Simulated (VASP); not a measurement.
All values below come from PBEsol GGA, VASP's PBE PAW potentials (set 64) (plane waves; VASP).

VASP ran on this input.

INCAR:
```
NSW = 60
NELM = 100   ! most electronic steps
EDIFF = 1E-6
LASPH = .True.   ! aspherical one-centre terms
LMAXMIX = 6
EDIFFG = -0.01   ! ionic stop
ALGO = Normal   ! blocked Davidson
SYSTEM = WN
GGA = PS   ! PBEsol
SIGMA = 0.05
ISMEAR = 0
PREC = Accurate
LCHARG = .False.
ENCUT = 520   ! plane-wave cut-off (eV)
ISIF = 3
IBRION = 2   ! conjugate gradients
LREAL = .False.   ! projection in real space or not
LWAVE = .False.
```

### POSCAR
```
WN
1
    2.8487940000     0.0000000000     0.0000000000
   -1.4243970000     2.4671280000     0.0000000000
    0.0000000000     0.0000000000     2.7802820000
W N
1 1
Direct
  0.0000000000   0.0000000000   0.0000000000
  0.6666670000   0.3333330000   0.5000000000
```

KPOINTS:
```
kpoints
0
G
 10 10 9
0 0 0
```

POTCAR, in this order: W_sv N (PBE.64 set). Program: vasp_std.

Question: What will the output report for the number of irreducible k-points (NKPTS), number of bands (NBANDS), largest plane-wave count, number of space-group operations, FFT grid (NGX, NGY, NGZ)?

Answer: 
| Item | Result |
|---|---|
| number of irreducible k-points (NKPTS) | 70 |
| number of bands (NBANDS) | 13 |
| largest plane-wave count | 541 |
| number of space-group operations | 12 |
| FFT grid (NGX, NGY, NGZ) | 24 × 24 × 24 |

The structure was generated: WN was put into the WC type (P-6m2), which need not be its known phase. This run relaxes it. Symmetry was kept, so distortions that lower it aren't found. The electron count is odd and the run is not spin-polarised, which forces a metal.
